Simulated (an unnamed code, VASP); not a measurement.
# GeSe in two plane-wave programs

Aim: how closely do two programs agree when they are given the same cell, functional and k mesh? The cell is generated by rule, not measured, and may not be a known phase. The cell is taken from a series of runs on this material, whose earlier steps may have relaxed, scaled, displaced or heated it; both programs get it as it stands.

Method: plane waves, with VASP 6.6.1 beside it; PBEsol, in the unnamed code.

## 1. Set-up

It takes space group P6_3mc (No. 186, hexagonal). Conventional cell: a = 3.759 Å, b = 3.759 Å, c = 7.632 Å, α = 90.00°, β = 90.00°, γ = 120.00°. Nearest to Ge lie 3 Se at 2.60 Å. Se has 3 Ge at 2.60 Å nearest. Farther neighbours and most contacts between anions are not listed.

## 2. The unnamed code: zone-centre phonons, PBEsol

The unnamed code runs on its default PAW (the set named soft_2) files.

Second derivatives magnify differences that forces hide, and they need a tight electronic threshold.

Contents of input.yaml:

```yaml
crystal:
  lattice:
    - [3.7586911397, 0.0, 0.0]
    - [-1.8793455699, 3.255122012, 0.0]
    - [0.0, 0.0, 7.6322262077]
  atoms:
    - { symbol: Ge, position: [0.0, 0.0, 0.4689916908] }
    - { symbol: Ge, position: [0.0, 0.0, 0.9689916908] }
    - { symbol: Se, position: [0.6666666667, 0.3333333333, 0.7810083092] }
    - { symbol: Se, position: [0.3333333333, 0.6666666667, 0.2810083092] }
kpoints:
  mp_grid: { grid: [12, 12, 6] }
hamiltonian:
  xc: pbesol
scf:
  occupations: { method: methfessel_paxton, width: 0.15 }
output:
  eigenvalues: true
phonons:
  method: dfpt
```

Started as:

```
dft run input.yaml --threads 4 --pin off --max-ram 7168MiB --backend cpu --events-out ev --progress --plain --runs-dir out
```

Numbers of over 12 decimals in the logs are rounded to 6 here.

What it wrote:

```text
Engine: dft, aarch64-unknown-linux-gnu
Pseudopotentials: kind: paw
Pseudopotential: Ge, paw, valence charge 14, recommended cutoff 420 eV (normal), Ge.paw
Pseudopotential: Se, paw, valence charge 16, recommended cutoff 420 eV (normal), Se.paw
Functional definition: PBEsol
  exchange = pbesol_x
  correlation = pbesol_c
Crystal: 4 atoms, lattice volume = 93.380 Å³
Basis set: ecut = 420 eV, 1813 PW (Γ), exchange–correlation on 54×54×108 points (8 copies of the dense FFT grid, shifted against one another)
Bands: 36, of which v1, the nominal top of the filled ones, is band 30 counted from 1 (29 counted from 0)
Symmetry: 12 space group operations
k-points: 242 of 864 (irreducible under 2 space group operations, time reversal used)
Non-local potential: Ge, projectors of the file, l = 0: 2, l = 1: 2, l = 2: 3, l = 3: 1
Non-local potential: Se, projectors of the file, l = 0: 2, l = 1: 2, l = 2: 3, l = 3: 1
PAW form: soft (Blöchl's): semilocal exchange-correlation on the pseudo side does not see the compensation charge
PAW frozen core: Ge, regenerated for the run's functional, and the local potential with it (the file was generated under x = pbe(κ = 0.804, μ = 0.219515), c = pbe(β = 0.066725))
PAW frozen core: Se, regenerated for the run's functional, and the local potential with it (the file was generated under x = pbe(κ = 0.804, μ = 0.219515), c = pbe(β = 0.066725))
PAW one-centre angular grid: Ge, 590 points (default); XC on 64 Gauss nodes
PAW one-centre angular grid: Se, 590 points (default); XC on 64 Gauss nodes
Initial density: superposition of atomic densities (neutral atoms: chi_scale 0, normalization atom), corrected by the library's trained network
Initial wavefunctions: pseudopotential atomic-orbital guess
Functional: x = pbesol(κ = 0.804, μ = 0.123457), c = pbesol(β = 0.046)
SCF iter   1: F=—  HF=-19356.183724 eV  |F-HF|=—  |Δ(HF+E_count)|=         —  Δρ=2.49e-3  dr2=4.89e-3  ethr=1.77e-3  ⟨swp⟩=5.5  Hψ=31950  notcnv=0
preconditioner: auto → LDOS  [insulator: Δε(μ)=0.111 eV  Ē_g=9.085 eV  σ=0.150 eV  W_gap=0.52  n_scr=24 (ndim 8)  ℏωp=17.2 eV  f_vac=0.018  D(μ)=0.39/eV (n_scr^D=2)  ε∞_Penn≈4.6  β→1.0]
SCF iter   2: F=—  HF=-19356.183232 eV  |F-HF|=—  |Δ(HF+E_count)|=   4.92e-4  S|Δr|=    0.00e0  Δρ=1.35e-3  dr2=2.25e-3  ethr=8.14e-6  ⟨swp⟩=2.0  Hψ=17920  notcnv=0
SCF iter   3: F=—  HF=-19356.181812 eV  |F-HF|=—  |Δ(HF+E_count)|=   1.42e-3  S|Δr|=    0.00e0  Δρ=2.85e-4  dr2=5.52e-5  ethr=3.75e-6  ⟨swp⟩=2.0  Hψ=15666  notcnv=0
SCF iter   4: F=—  HF=-19356.181789 eV  |F-HF|=—  |Δ(HF+E_count)|=   2.28e-5  S|Δr|=    0.00e0  Δρ=4.63e-5  dr2=2.23e-6  ethr=9.21e-8  ⟨swp⟩=2.0  Hψ=15668  notcnv=0
SCF iter   5: F=—  HF=-19356.181786 eV  |F-HF|=—  |Δ(HF+E_count)|=   2.82e-6  S|Δr|=    0.00e0  Δρ=1.09e-5  dr2=1.01e-7  ethr=3.71e-9  ⟨swp⟩=2.0  Hψ=15615  notcnv=0
SCF iter   6: F=—  HF=-19356.181786 eV  |F-HF|=—  |Δ(HF+E_count)|=   3.05e-8  S|Δr|=    0.00e0  Δρ=2.65e-6  dr2=4.66e-9  ethr=1.68e-10  ⟨swp⟩=2.0  Hψ=13260  notcnv=0
SCF iter   7: F=—  HF=-19356.181786 eV  |F-HF|=—  |Δ(HF+E_count)|=   2.67e-9  S|Δr|=    0.00e0  Δρ=7.49e-7  dr2=6.92e-10  ethr=7.77e-12  ⟨swp⟩=2.0  Hψ=15610  notcnv=0
SCF iter   8: F=—  HF=-19356.181786 eV  |F-HF|=—  |Δ(HF+E_count)|=  1.02e-10  S|Δr|=    0.00e0  Δρ=2.86e-7  dr2=6.39e-11  ethr=1.15e-12  ⟨swp⟩=2.0  Hψ=15668  notcnv=0
SCF iter   9: F=-19356.181786 eV  HF=-19356.181786 eV  |F-HF|=3.64e-12  |Δ(HF+E_count)|=  2.55e-11  S|Δr|=    0.00e0  Δρ=6.16e-8  dr2=2.45e-12  ethr=1.00e-12  ⟨swp⟩=7.9  Hψ=38732  notcnv=0
SCF 1 converged in 9 iterations: F = -19356.181786 eV  dr2 = 2.45e-12
  greatest PAW one-centre occupation: 1.000 electrons in one spin orbital (limit 2), on the Se atom at site 3 (counted from 0), in its partial waves of l = 2
DFPT response loops at Γ: preconditioner auto → Kerker (q_TF=auto, 2.534 Å⁻¹) (partly filled bands, converged f_vac=0.019); β = 1.00, the filter's whole step (`scf.mixing.beta` (0.50) is not read by the response loops under this deck's `scf.mixing.preconditioner`; to damp them name `kerker` or `kerker_dos`, under which they read `scf.mixing.beta`, and type it under 1.00, their step now; both keys bind the ground state too); Broyden in place of MSR1
SCF converged after 9 iterations
Stability not checked: this state was not tested for a lower state beside it, because cold or Methfessel-Paxton smearing, or corrected tetrahedra, fill the levels in a way that the test cannot read (fill_not_monotonic; see scf.lower_state_search)
Free energy (F): -19356.181786 eV
Harris-Foulkes:  -19356.181786 eV  (|F-HF|=3.64e-12)
Internal energy: -19356.181864 eV  (E = F + TS)
E sigma→0 (E₀):  -19356.181806 eV
Entropy (-TS):   0.000078 eV (0.019 meV/atom)
Fermi energy:    9.095488 eV
--- Per-component energies (eV) ---
  E_band       = -1057.285918
  E_kinetic    = 455.689480
  E_local      = -9455.578987  (includes V_loc(G=0)·N_el)
  E_nonlocal   = -353.878145
  E_hartree    = 4396.363437
  E_xc         = -356.051102
  E_vxc        = -324.464053  (∫ρ·V_xc dr)
  E_paw        = -7683.463540  (= ΣΔE_a)
  E_vpaw       = -171.780400  (= ΣTr[D̂ρ^β])
  E_aug_tail   = -0.000678  (compensation charges beyond the density's cutoff)
  E_ewald      = -6363.115102
  E_core_change = 3.852773  (= ΣΔE_core)
  E_smearing   = 0.000078  (= −TS)
  E_closure    = 0.000000  (closes the sum)
  Σ components = -19356.181786   (vs F -19356.181786, Δ=0.00e0)
--- Band table (eV; the first three rows and the last of 242) ---
  k-point 0: bands = [... 26 lower, 6.9631, 7.1571, 7.1571, 8.9955, 10.4045, 11.3472, 11.5253, 11.5253, ... 2 higher]
  k-point 1: bands = [... 26 lower, 6.9765, 7.1447, 7.1447, 8.7574, 10.5747, 11.3501, 11.5259, 11.5259, ... 2 higher]
  k-point 2: bands = [... 26 lower, 7.0130, 7.1102, 7.1102, 8.2162, 10.8951, 11.3168, 11.5392, 11.5392, ... 2 higher]
  k-point 241: bands = [... 26 lower, 4.9724, 4.9724, 6.9470, 6.9470, 9.7032, 9.7032, 12.4959, 12.4959, ... 2 higher]
--- Phonons (Γ-DFPT): 4 representative perturbations + reference, on 242 of 864 k-points (Σ response iterations 12) ---
  k mesh reduced under 2 symmetry operations, with k and −k counted as one. Each operation leaves every solved perturbation unchanged. A smaller set is not used because it would not reduce the number of displacements times k-points to solve
  ASR residual: 5.432e-5 → 0.000e0 eV/Å²; symmetrization residual: 4.916e-5 eV/Å²
  ASR residual per site (eV/Å²): 2.86e-5 2.86e-5 5.43e-5 5.43e-5
  Γ frequencies (cm⁻¹): 0.00 0.00 0.00 52.48 52.48 92.17 157.39 157.39 160.75 160.75 199.19 236.59
  non-analytic LO–TO correction: not included (Born effective charges unavailable; polar crystals: no LO–TO splitting at Γ)
```

Run time: 3.4 min. Hardware: 4 threads of Arm Neoverse N1, shared host; peak memory 2.6 GiB.

(Part 1 of 2 ends here.)

[Lines on the potential files, build, host, timing and source positions are cut from VASP's logs without a mark.]

[Logs are printed without paths, hosts, clocks, repeated set-up lines and the standing remarks that a program may print on its own settings, such as how far it seeks lower states.]

[Hosts, paths, dates, database ids (printed as entryN), source tags and the programs' standing remarks are cut or masked in the printed files.]

[VASP runs that did not converge can be left out without a line of their own.]
